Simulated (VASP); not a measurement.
**GaS: G0W0 gap of a sheet against vacuum**

How does the G0W0 gap of a single sheet of GaS depend on the vacuum between its repeats?

Method: PBE; plane waves and PAW (Ga_d, S), in the first sound run; inputs show where later runs differ, in VASP 6.6.1.

Report form: the programs' logs are mostly left out.

**1. Set-up**

The cell holds 4 atoms: 2 Ga and 2 S. Its edges and angles: a = 3.477 Å, b = 3.477 Å, c = 12.000 Å, α = 90.0°, β = 90.0°, γ = 120.0°. Vacuum lies along c.

Structure file:

```xyz
4
Lattice="3.4771 0.0000 0.0000 -1.7386 3.0113 0.0000 0.0000 0.0000 12.0000" Properties=species:S:1:pos:R:3
Ga    0.0000    2.0075    7.2200
Ga    0.0000    2.0075    4.7800
S     1.7386    1.0038    8.1443
S     1.7386    1.0038    3.8557
```

**2. Relaxation**

The atoms are relaxed first inside the given cell, which is kept (ISIF = 2), since band edges depend on the positions.

File INCAR:

```
SYSTEM = GaS
PREC = Accurate
ENCUT = 400
EDIFF = 1E-06
NELM = 100
ISMEAR = 0
SIGMA = 0.05
LREAL = .FALSE.
ALGO = Normal
GGA = PE
NBANDS = 25
LWAVE = .FALSE.
LCHARG = .FALSE.
KPAR = 4
IBRION = 2
NSW = 60
ISIF = 2
EDIFFG = -0.01
```

File POSCAR:

```
GaS
1.0
    3.4771060000      0.0000000000      0.0000000000
   -1.7385530000      3.0112621277      0.0000000000
    0.0000000000      0.0000000000     12.0000000000
Ga S
2 2
Direct
    0.3333333333      0.6666666667      0.6016666667
    0.3333333333      0.6666666667      0.3983333332
    0.6666666667      0.3333333333      0.6786911667
    0.6666666667      0.3333333333      0.3213088333
```

File KPOINTS:

```
Automatic mesh
0
Gamma
7 7 1
0 0 0
```

The projector-augmented-wave data sets are Ga_d and S (PBE family, release 64).

The run is started by

```bash
mpirun -np 8 vasp_std
```

The job ended after 14 s (8 MPI ranks of Intel Xeon Platinum 8559C (Emerald Rapids), shared host; peak memory 1.6 GiB; 1.7 min of CPU time).

The run keeps the 12 symmetry operations of its start, so it cannot find a distortion of lower symmetry.

The steps of the relaxation:

| step | energy less that of the first step (eV) | largest force (eV/Å) |
| --- | --- | --- |
| 1 | 0.0000 | 2.3142 |
| 2 | -0.3390 | 1.7439 |
| 3 | -0.3647 | 0.8880 |
| 4 | -0.4648 | 0.5155 |
| 5 | -0.5418 | 0.0621 |
| 6 | -0.5420 | 0.0559 |
| 7 | -0.5420 | 0.0646 |
| 8 | -0.5420 | 0.0417 |
| 9 | -0.5421 | 0.0123 |
| 10 | -0.5422 | 0.0081 |

The atoms that moved most (Å):

| atom | dx | dy | dz | length |
| --- | --- | --- | --- | --- |
| S4 | 0.000 | 0.000 | -0.242 | 0.242 |
| S3 | 0.000 | 0.000 | 0.242 | 0.242 |
| Ga1 | 0.000 | 0.000 | 0.012 | 0.012 |
| Ga2 | 0.000 | 0.000 | -0.012 | 0.012 |

Final coordinates:

```xyz
4
Lattice="3.4771 0.0000 0.0000 -1.7386 3.0113 0.0000 0.0000 0.0000 12.0000" Properties=species:S:1:pos:R:3
Ga    0.0000    2.0075    7.2322
Ga    0.0000    2.0075    4.7678
S     1.7386    1.0038    8.3863
S     1.7386    1.0038    3.6137
```

Numbers from this step:

| Property | Result |
| --- | --- |
| free energy (TOTEN) | -16.51 eV |
| Fermi energy | 0.2138 eV |

At PBE, with these data sets, the largest force is down to 0.0081 eV/Å. The lattice constant was typed and isn't relaxed: the sheet is compressed, by 5.0 N/m.

**3. Ground state**

This step: PBE; plane waves and PAW (Ga_d_GW, S_GW) (VASP 6.6.1).

The orbitals come from a self-consistent PBE run with a tight EDIFF and a narrow smearing. KPOINTS_OPT adds the bands along a path, which shows whether the mesh holds the band edges.

File INCAR:

```
SYSTEM = GaS
PREC = Accurate
ENCUT = 430
EDIFF = 1E-08
NELM = 100
ISMEAR = 0
SIGMA = 0.01
LREAL = .FALSE.
ALGO = Normal
GGA = PE
NBANDS = 25
LORBIT = 11
LWAVE = .TRUE.
LCHARG = .FALSE.
KPAR = 8
```

File POSCAR:

```
GaS
1.0
    3.4771060000      0.0000000000      0.0000000000
   -1.7385530000      3.0112621277      0.0000000000
    0.0000000000      0.0000000000     12.0000000000
Ga S
2 2
Direct
    0.3333333333      0.6666666667      0.6026872956
    0.3333333333      0.6666666667      0.3973127043
    0.6666666667      0.3333333333      0.6988557852
    0.6666666667      0.3333333333      0.3011442148
```

File KPOINTS:

```
Automatic mesh
0
Gamma
9 9 1
0 0 0
```

File KPOINTS_OPT:

```
Line mode
12
Line-mode
Reciprocal
  0.00000000   0.00000000   0.00000000 GAMMA
  0.50000000   0.00000000   0.00000000 M

  0.50000000   0.00000000   0.00000000 M
  0.33333333   0.33333333   0.00000000 K

  0.33333333   0.33333333   0.00000000 K
  0.00000000   0.00000000   0.00000000 GAMMA

  0.00000000   0.00000000   0.00000000 GAMMA
  0.00000000   0.00000000   0.50000000 A

  0.00000000   0.00000000   0.50000000 A
  0.50000000   0.00000000   0.50000000 L

  0.50000000   0.00000000   0.50000000 L
  0.33333333   0.33333333   0.50000000 H

  0.33333333   0.33333333   0.50000000 H
  0.00000000   0.00000000   0.50000000 A

  0.50000000   0.00000000   0.50000000 L
  0.50000000   0.00000000   0.00000000 M

  0.33333333   0.33333333   0.00000000 K
  0.33333333   0.33333333   0.50000000 H
```

The projector-augmented-wave data sets are Ga_d_GW and S_GW (PBE family, release 64).

The run is started by

```bash
mpirun -np 8 vasp_std
```

Run time: 22 s. Hardware: 8 MPI ranks; peak memory 2 GiB.

Numbers from this step:

| Quantity | Value |
| --- | --- |
| free energy (TOTEN) | -16.48 eV |
| Fermi energy | -0.0049 eV |
| least gap on mesh and path | 2.738 eV |
| least direct gap on mesh and path | 3.346 eV |

The highest empty bands on the path are converged less tightly, to about 0.1 eV. Electronic bands along the path, in eV, zero at the valence-band top; v1 is the highest filled band, c1 the lowest empty one:

| point | v4 | v3 | v2 | v1 | c1 | c2 | c3 | c4 |
| --- | --- | --- | --- | --- | --- | --- | --- | --- |
| Γ | -0.25 | -0.18 | -0.17 | -0.17 | 3.36 | 4.53 | 5.79 | 6.11 |
| 0.45 of the way | -2.19 | -0.95 | -0.81 | -0.03 | 3.84 | 4.18 | 5.85 | 6.06 |
| M | -1.77 | -1.67 | -1.47 | -1.12 | 2.80 | 3.10 | 4.75 | 5.02 |
| 0.55 of the way | -2.82 | -2.29 | -1.55 | -1.07 | 3.07 | 3.74 | 5.22 | 5.86 |
| K | -3.60 | -2.04 | -1.45 | -1.19 | 2.74 | 4.06 | 5.02 | 5.68 |
| 0.45 of the way | -2.10 | -2.09 | -1.82 | -0.12 | 3.96 | 4.37 | 5.19 | 6.40 |
| Γ | -0.25 | -0.18 | -0.17 | -0.17 | 3.36 | 4.53 | 5.79 | 6.11 |
| 0.45 of the way | -0.25 | -0.17 | -0.17 | -0.17 | 3.33 | 4.54 | 5.76 | 6.11 |
| A | -0.25 | -0.17 | -0.17 | -0.16 | 3.30 | 4.54 | 5.72 | 6.11 |
| 0.55 of the way | -2.26 | -1.15 | -0.99 | -0.08 | 3.44 | 4.00 | 5.57 | 5.98 |
| L | -1.77 | -1.67 | -1.47 | -1.12 | 2.80 | 3.09 | 4.74 | 5.03 |
| 0.45 of the way | -2.54 | -2.27 | -1.58 | -1.08 | 3.10 | 3.62 | 5.40 | 5.64 |
| H | -3.60 | -2.04 | -1.45 | -1.19 | 2.74 | 4.06 | 5.03 | 5.67 |
| 0.45 of the way | -2.10 | -2.09 | -1.82 | -0.12 | 3.97 | 4.37 | 5.26 | 6.36 |
| A | -0.25 | -0.17 | -0.17 | -0.16 | 3.30 | 4.54 | 5.72 | 6.11 |
| jump to L | -1.77 | -1.67 | -1.47 | -1.12 | 2.80 | 3.09 | 4.74 | 5.03 |
| 0.45 of the way | -1.77 | -1.67 | -1.47 | -1.12 | 2.80 | 3.10 | 4.74 | 5.02 |
| M | -1.77 | -1.67 | -1.47 | -1.12 | 2.80 | 3.10 | 4.75 | 5.02 |
| jump to K | -3.60 | -2.04 | -1.45 | -1.19 | 2.74 | 4.06 | 5.02 | 5.68 |
| 0.55 of the way | -3.60 | -2.04 | -1.45 | -1.19 | 2.74 | 4.06 | 5.03 | 5.68 |
| H | -3.60 | -2.04 | -1.45 | -1.19 | 2.74 | 4.06 | 5.03 | 5.67 |

The cell has a gap of 2.74 eV on mesh and path; the in-plane stress times the cell height is +5.1 N/m (compression positive), so the typed lattice constant isn't this level's equilibrium. Spin-orbit coupling is left out, which can shift or reorder these edges.

**4. Empty bands, box 12 Å**

ALGO = Exact makes the empty bands from the converged ground state in one step. LOPTICS writes the k-derivatives of the orbitals (WAVEDER), which give the long-wavelength limit of the screening.

File INCAR:

```
SYSTEM = GaS
PREC = Accurate
ENCUT = 430
ISMEAR = 0
SIGMA = 0.01
LREAL = .FALSE.
GGA = PE
NBANDS = 248
ALGO = Exact
NELM = 1
LWAVE = .TRUE.
LCHARG = .FALSE.
LOPTICS = .TRUE.
NEDOS = 1000
CSHIFT = 0.1
```

POSCAR is that of step 3.

KPOINTS is that of step 3.

The run is started by

```bash
mpirun -np 8 vasp_std
```

Elapsed: 39 s, on 8 MPI ranks; peak memory 3 GiB.

The gap is read on the k-mesh alone, so it is an upper bound where the band edges lie off the mesh.

This step gave:

- gap on the k-mesh: 2.752 eV
- least direct gap on the k-mesh: 3.346 eV

WAVECAR now holds 248 bands for 38 electrons.

**5. G0W0, box 12 Å, bands in the sums 248**

This step: G0W0 on PBE; plane waves and PAW (Ga_d_GW, S_GW) (VASP 6.6.1).

One pass of GW corrects the levels to first order, with G and W from the starting orbitals.

File INCAR:

```
SYSTEM = GaS
PREC = Accurate
ENCUT = 430
ISMEAR = 0
SIGMA = 0.01
LREAL = .FALSE.
GGA = PE
NBANDS = 248
ALGO = EVGW0
NELMGW = 1
ENCUTGW = 90
NOMEGA = 48
PRECFOCK = Fast
NBANDSGW = 32
LWAVE = .FALSE.
LCHARG = .FALSE.
```

POSCAR is that of step 4.

KPOINTS is that of step 4.

The run is started by

```bash
mpirun -np 8 vasp_std
```

Wall time 3.1 min (8 MPI ranks); peak memory 3 GiB.

Numbers from this step:

```
quasiparticle gap on the mesh                 : 3.859 eV
smallest direct quasiparticle gap on the mesh : 4.538 eV
gap of the starting orbitals on the mesh      : 2.752 eV
```

GW takes the gap from 2.752 to 3.859 eV. The sheet keeps a typed, unrelaxed lattice constant, and the Coulomb interaction between its repeats isn't cut. Spin-orbit coupling is left out. The value holds for 248 bands, ENCUTGW = 90 eV and this mesh, and isn't shown to be converged in them.

**6. Ground state with more vacuum, box 13.5 Å, height 13.5**

This step: PBE; plane waves and PAW (Ga_d_GW, S_GW) (VASP 6.6.1).

The cell is made 13.5 Å high around the same sheet, and the chain is run again; the band count grows with the volume, so that the sums reach the same energy.

File INCAR:

```
SYSTEM = GaS
PREC = Accurate
ENCUT = 430
EDIFF = 1E-08
NELM = 100
ISMEAR = 0
SIGMA = 0.01
LREAL = .FALSE.
ALGO = Normal
GGA = PE
NBANDS = 25
LORBIT = 11
LWAVE = .TRUE.
LCHARG = .FALSE.
KPAR = 8
```

File POSCAR:

```
GaS
1.0
    3.4771060000      0.0000000000      0.0000000000
   -1.7385530000      3.0112621277      0.0000000000
    0.0000000000      0.0000000000     13.5000000000
Ga S
2 2
Direct
    0.3333333333      0.6666666667      0.5912775961
    0.3333333333      0.6666666667      0.4087224038
    0.6666666667      0.3333333333      0.6767606980
    0.6666666667      0.3333333333      0.3232393020
```

KPOINTS is that of step 5.

The run is started by

```bash
mpirun -np 8 vasp_std
```

The job ended after 7 s (8 MPI ranks; peak memory 2 GiB).

This step gave:

```yaml
free_energy_toten: -16.47 eV
fermi_energy: -0.685 eV
gap_on_the_k_mesh: 2.749 eV
least_direct_gap_on_the_k_mesh: 3.350 eV
```

**7. Empty bands, box 13.5 Å, height 13.5**

The empty bands are made again, for the run that follows.

File INCAR:

```
SYSTEM = GaS
PREC = Accurate
ENCUT = 430
ISMEAR = 0
SIGMA = 0.01
LREAL = .FALSE.
GGA = PE
NBANDS = 280
ALGO = Exact
NELM = 1
LWAVE = .TRUE.
LCHARG = .FALSE.
LOPTICS = .TRUE.
NEDOS = 1000
CSHIFT = 0.1
```

POSCAR is that of step 6.

KPOINTS is that of step 6.

The run is started by

```bash
mpirun -np 8 vasp_std
```

Wall time 52 s (8 MPI ranks); peak memory 3.8 GiB; 6.7 min of CPU time.

WAVECAR now holds 280 bands for 38 electrons.

**8. G0W0, box 13.5 Å, bands in the sums 280, height 13.5**

This step: G0W0 on PBE; plane waves and PAW (Ga_d_GW, S_GW) (VASP 6.6.1).

G0W0 in the taller cell, at the same response cutoff, frequencies and mesh.

File INCAR:

```
SYSTEM = GaS
PREC = Accurate
ENCUT = 430
ISMEAR = 0
SIGMA = 0.01
LREAL = .FALSE.
GGA = PE
NBANDS = 280
ALGO = EVGW0
NELMGW = 1
ENCUTGW = 90
NOMEGA = 48
PRECFOCK = Fast
NBANDSGW = 32
LWAVE = .FALSE.
LCHARG = .FALSE.
```

POSCAR is that of step 7.

KPOINTS is that of step 7.

The run is started by

```bash
mpirun -np 8 vasp_std
```

Wall time 4 min (8 MPI ranks); peak memory 3.5 GiB.

The gap is now 3.897 eV, +37 meV against the lowest cell. Of the change against the lowest cell, -3 meV is already in the starting gap. The sheet keeps a typed, unrelaxed lattice constant, and the Coulomb interaction between its repeats isn't cut. Spin-orbit coupling is left out.

**9. Ground state with more vacuum, box 15 Å, height 15**

This step: PBE; plane waves and PAW (Ga_d_GW, S_GW) (VASP 6.6.1).

The cell is made 15 Å high around the same sheet, and the chain is run again; the band count grows with the volume, so that the sums reach the same energy.

File INCAR:

```
SYSTEM = GaS
PREC = Accurate
ENCUT = 430
EDIFF = 1E-08
NELM = 100
ISMEAR = 0
SIGMA = 0.01
LREAL = .FALSE.
ALGO = Normal
GGA = PE
NBANDS = 25
LORBIT = 11
LWAVE = .TRUE.
LCHARG = .FALSE.
KPAR = 8
```

File POSCAR:

```
GaS
1.0
    3.4771060000      0.0000000000      0.0000000000
   -1.7385530000      3.0112621277      0.0000000000
    0.0000000000      0.0000000000     15.0000000000
Ga S
2 2
Direct
    0.3333333333      0.6666666667      0.5821498365
    0.3333333333      0.6666666667      0.4178501634
    0.6666666667      0.3333333333      0.6590846282
    0.6666666667      0.3333333333      0.3409153718
```

KPOINTS is that of step 8.

The run is started by

```bash
mpirun -np 8 vasp_std
```

Wall time 8.4 s (8 MPI ranks); peak memory 2.2 GiB.

**10. Empty bands, box 15 Å, height 15**

File INCAR:

```
SYSTEM = GaS
PREC = Accurate
ENCUT = 430
ISMEAR = 0
SIGMA = 0.01
LREAL = .FALSE.
GGA = PE
NBANDS = 312
ALGO = Exact
NELM = 1
LWAVE = .TRUE.
LCHARG = .FALSE.
LOPTICS = .TRUE.
NEDOS = 1000
CSHIFT = 0.1
```

POSCAR is that of step 9.

KPOINTS is that of step 9.

The run is started by

```bash
mpirun -np 8 vasp_std
```

It took 69 s on 8 MPI ranks; peak memory 4.2 GiB.

WAVECAR now holds 312 bands for 38 electrons.

**11. G0W0, box 15 Å, bands in the sums 312, height 15**

This step: G0W0 on PBE; plane waves and PAW (Ga_d_GW, S_GW) (VASP 6.6.1).

File INCAR:

```
SYSTEM = GaS
PREC = Accurate
ENCUT = 430
ISMEAR = 0
SIGMA = 0.01
LREAL = .FALSE.
GGA = PE
NBANDS = 312
ALGO = EVGW0
NELMGW = 1
ENCUTGW = 90
NOMEGA = 48
PRECFOCK = Fast
NBANDSGW = 32
LWAVE = .FALSE.
LCHARG = .FALSE.
```

POSCAR is that of step 10.

KPOINTS is that of step 10.

The run is started by

```bash
mpirun -np 8 vasp_std
```

It took 4.8 min on 8 MPI ranks; peak memory 4.1 GiB; 38 min of CPU time.

The gap is now 3.928 eV, +68 meV against the lowest cell. Of the change against the lowest cell, -4 meV is already in the starting gap. The sheet keeps a typed, unrelaxed lattice constant, and the Coulomb interaction between its repeats isn't cut. Spin-orbit coupling is left out.

**12. Ground state with more vacuum, box 19 Å, height 19**

This step: PBE; plane waves and PAW (Ga_d_GW, S_GW) (VASP 6.6.1).

The cell is made 19 Å high around the same sheet, and the chain is run again; the band count grows with the volume, so that the sums reach the same energy.

File INCAR:

```
SYSTEM = GaS
PREC = Accurate
ENCUT = 430
EDIFF = 1E-08
NELM = 100
ISMEAR = 0
SIGMA = 0.01
LREAL = .FALSE.
ALGO = Normal
GGA = PE
NBANDS = 25
LORBIT = 11
LWAVE = .TRUE.
LCHARG = .FALSE.
KPAR = 8
```

File POSCAR:

```
GaS
1.0
    3.4771060000      0.0000000000      0.0000000000
   -1.7385530000      3.0112621277      0.0000000000
    0.0000000000      0.0000000000     19.0000000000
Ga S
2 2
Direct
    0.3333333333      0.6666666667      0.5648551341
    0.3333333333      0.6666666667      0.4351448659
    0.6666666667      0.3333333333      0.6255931275
    0.6666666667      0.3333333333      0.3744068725
```

KPOINTS is that of step 11.

The run is started by

```bash
mpirun -np 8 vasp_std
```

Elapsed: 13 s, on 8 MPI ranks; peak memory 2.6 GiB; 99 s of CPU time.

(Continued in part 2 of 2.)

[Lines on the potential files, build, host, timing and source positions are cut from VASP's logs without a mark.]

[Logs are printed without paths, hosts, clocks, repeated set-up lines and the standing remarks that a program may print on its own settings, such as how far it seeks lower states.]

[Hosts, paths, dates, database ids (printed as entryN), source tags and the programs' standing remarks are cut or masked in the printed files.]

[Pressures printed for these runs are not shown converged in the cutoff: they can be off by several GPa and have the wrong sign.]

[In band tables of VASP the shares of atoms and orbitals are scaled to a sum of 1 inside the atoms' spheres.]
